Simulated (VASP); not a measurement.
Consider the following.

```
Ag
1.0
    0.00000     2.05057     2.05057
    2.05057     0.00000     2.05057
    2.05057     2.05057     0.00000
Ag
1
Direct
  0.00000   0.00000   0.00000
```

The numbers are results of r2SCAN meta-GGA, VASP's PBE PAW potentials (set 64) (plane waves; VASP 6.6.1), not measurements. Numerical set-up: 480 eV cut-off, 18×18×18 Γ-centred mesh, first-order Methfessel-Paxton smearing of 0.10 eV, potentials Ag.

Each row applies one change to this cell, which was relaxed at other settings and keeps the small stress of the first row; at a fixed cut-off the stress holds a Pulay part, so it need not integrate to ΔE exactly. Stress is in GPa, positive when the cell is compressed.

```json
[
 {"change": "none", "ΔE (meV/atom)": "0.0", "σxx": "0.39", "σyy": "0.39", "σzz": "0.39", "largest shear component, with its sign (GPa)": "0.00", "largest force (eV/Å)": "0.000"},
 {"change": "uniaxial strain of +0.5 % along z", "ΔE (meV/atom)": "0.0", "σxx": "-0.07", "σyy": "-0.07", "σzz": "-0.26", "largest shear component, with its sign (GPa)": "0.00", "largest force (eV/Å)": "0.000"},
 {"change": "uniaxial strain of -0.5 % along z", "ΔE (meV/atom)": "0.4", "σxx": "0.88", "σyy": "0.88", "σzz": "1.05", "largest shear component, with its sign (GPa)": "0.00", "largest force (eV/Å)": "0.000"},
 {"change": "uniaxial strain of +1.0 % along z", "ΔE (meV/atom)": "0.3", "σxx": "-0.50", "σyy": "-0.50", "σzz": "-0.92", "largest shear component, with its sign (GPa)": "0.00", "largest force (eV/Å)": "0.000"},
 {"change": "uniaxial strain of -1.0 % along z", "ΔE (meV/atom)": "1.1", "σxx": "1.38", "σyy": "1.38", "σzz": "1.73", "largest shear component, with its sign (GPa)": "0.00", "largest force (eV/Å)": "0.000"},
 {"change": "uniaxial strain of +1.5 % along z", "ΔE (meV/atom)": "0.9", "σxx": "-0.91", "σyy": "-0.91", "σzz": "-1.54", "largest shear component, with its sign (GPa)": "0.00", "largest force (eV/Å)": "0.000"},
 {"change": "uniaxial strain of -1.5 % along z", "ΔE (meV/atom)": "2.2", "σxx": "1.89", "σyy": "1.89", "σzz": "2.46", "largest shear component, with its sign (GPa)": "0.00", "largest force (eV/Å)": "0.000"},
 {"change": "uniaxial strain of +2.0 % along z", "ΔE (meV/atom)": "1.9", "σxx": "-1.32", "σyy": "-1.32", "σzz": "-2.12", "largest shear component, with its sign (GPa)": "0.00", "largest force (eV/Å)": "0.000"},
 {"change": "uniaxial strain of -2.0 % along z", "ΔE (meV/atom)": "3.7", "σxx": "2.42", "σyy": "2.42", "σzz": "3.23", "largest shear component, with its sign (GPa)": "0.00", "largest force (eV/Å)": "0.000"},
 {"change": "uniaxial strain of +2.5 % along z", "ΔE (meV/atom)": "3.2", "σxx": "-1.70", "σyy": "-1.70", "σzz": "-2.68", "largest shear component, with its sign (GPa)": "0.00", "largest force (eV/Å)": "0.000"},
 {"change": "uniaxial strain of -2.5 % along z", "ΔE (meV/atom)": "5.7", "σxx": "2.97", "σyy": "2.97", "σzz": "4.02", "largest shear component, with its sign (GPa)": "0.00", "largest force (eV/Å)": "0.000"},
 {"change": "uniaxial strain of +3.0 % along z", "ΔE (meV/atom)": "4.8", "σxx": "-2.07", "σyy": "-2.07", "σzz": "-3.24", "largest shear component, with its sign (GPa)": "0.00", "largest force (eV/Å)": "0.000"},
 {"change": "uniaxial strain of -3.0 % along z", "ΔE (meV/atom)": "8.0", "σxx": "3.56", "σyy": "3.56", "σzz": "4.83", "largest shear component, with its sign (GPa)": "0.00", "largest force (eV/Å)": "0.000"}
]
```

Failed runs are left out, and for metals the shear rows, which the mesh's noise covers.

The compound is Ag in the fcc structure.
